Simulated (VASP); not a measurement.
A convergence study with VASP on CsCl (CsCl type): a few settings are varied, all else stays as given below, so the limit is that of these other settings. The cell's lengths are 1 % over those of the tabulated start and one atom is moved, so it is off equilibrium.

```
CsCl
1.0
    4.16120     0.00000     0.00000
    0.00000     4.16120     0.00000
    0.00000     0.00000     4.16120
Cs Cl
1 1
Direct
  0.00000   0.00000   0.00000
  0.51456   0.50000   0.50000
```

The numbers are results of PBE GGA, VASP's PBE PAW potentials (set 64) (plane waves; VASP), not measurements. The last row used: LREAL = Auto, 600 eV cut-off, 5×5×5 Γ-centred mesh, Gaussian smearing of 0.050 eV, potentials Cs_sv Cl.

Unless said otherwise, spin-orbit coupling is left out, though it shifts the bands of the heavy elements here. Gaps are read on the run's mesh, which can miss a band edge.

```json
[
 {"setting": "ENCUT = 300, LREAL = .FALSE., PREC = Normal", "E (eV/atom)": "-3.2677", "pressure (GPa)": "(withheld)", "largest force (eV/Å)": "0.044", "gap on the mesh (eV)": "5.134", "plane waves": "867"},
 {"setting": "ENCUT = 400, LREAL = .FALSE., PREC = Normal", "E (eV/atom)": "-3.2677", "pressure (GPa)": "0.54", "largest force (eV/Å)": "0.044", "gap on the mesh (eV)": "5.135", "plane waves": "1357"},
 {"setting": "ENCUT = 500, LREAL = .FALSE., PREC = Normal", "E (eV/atom)": "-3.2677", "pressure (GPa)": "0.54", "largest force (eV/Å)": "0.044", "gap on the mesh (eV)": "5.137", "plane waves": "1845"},
 {"setting": "ENCUT = 600, LREAL = .FALSE., PREC = Normal", "E (eV/atom)": "-3.2679", "pressure (GPa)": "0.57", "largest force (eV/Å)": "0.044", "gap on the mesh (eV)": "5.138", "plane waves": "2469"},
 {"setting": "ENCUT = 500, LREAL = .FALSE., PREC = Accurate", "E (eV/atom)": "-3.2677", "pressure (GPa)": "0.54", "largest force (eV/Å)": "0.044", "gap on the mesh (eV)": "5.137", "plane waves": "1845"},
 {"setting": "ENCUT = 600, LREAL = .FALSE., PREC = Accurate", "E (eV/atom)": "-3.2679", "pressure (GPa)": "0.57", "largest force (eV/Å)": "0.044", "gap on the mesh (eV)": "5.138", "plane waves": "2469"},
 {"setting": "ENCUT = 300, LREAL = Auto, PREC = Normal", "E (eV/atom)": "-3.2681", "pressure (GPa)": "0.41", "largest force (eV/Å)": "0.040", "gap on the mesh (eV)": "5.134", "plane waves": "867"},
 {"setting": "ENCUT = 400, LREAL = Auto, PREC = Normal", "E (eV/atom)": "-3.2678", "pressure (GPa)": "0.61", "largest force (eV/Å)": "0.040", "gap on the mesh (eV)": "5.136", "plane waves": "1357"},
 {"setting": "ENCUT = 500, LREAL = Auto, PREC = Normal", "E (eV/atom)": "-3.2681", "pressure (GPa)": "0.53", "largest force (eV/Å)": "0.040", "gap on the mesh (eV)": "5.137", "plane waves": "1845"},
 {"setting": "ENCUT = 600, LREAL = Auto, PREC = Normal", "E (eV/atom)": "-3.2685", "pressure (GPa)": "0.55", "largest force (eV/Å)": "0.047", "gap on the mesh (eV)": "5.137", "plane waves": "2469"},
 {"setting": "ENCUT = 300, LREAL = Auto, PREC = Accurate", "E (eV/atom)": "-3.2679", "pressure (GPa)": "0.38", "largest force (eV/Å)": "0.044", "gap on the mesh (eV)": "5.134", "plane waves": "867"},
 {"setting": "ENCUT = 400, LREAL = Auto, PREC = Accurate", "E (eV/atom)": "-3.2678", "pressure (GPa)": "0.53", "largest force (eV/Å)": "0.044", "gap on the mesh (eV)": "5.135", "plane waves": "1357"},
 {"setting": "ENCUT = 500, LREAL = Auto, PREC = Accurate", "E (eV/atom)": "-3.2678", "pressure (GPa)": "0.54", "largest force (eV/Å)": "(withheld)", "gap on the mesh (eV)": "5.137", "plane waves": "1845"},
 {"setting": "ENCUT = 600, LREAL = Auto, PREC = Accurate", "E (eV/atom)": "-3.2681", "pressure (GPa)": "0.57", "largest force (eV/Å)": "0.044", "gap on the mesh (eV)": "5.138", "plane waves": "2469"}
]
```

Q: What belongs in the gaps?

A: 
- ENCUT = 500, LREAL = Auto, PREC = Accurate, largest force (eV/Å): 0.045
- ENCUT = 300, LREAL = .FALSE., PREC = Normal, pressure (GPa): 0.39

Left out are rungs that failed or repeat a setting and relaxations that didn't move; long series are thinned to 24 rows.

The compound is CsCl in the CsCl type structure. The cell was not relaxed at this level, it is distorted from the ideal structure.
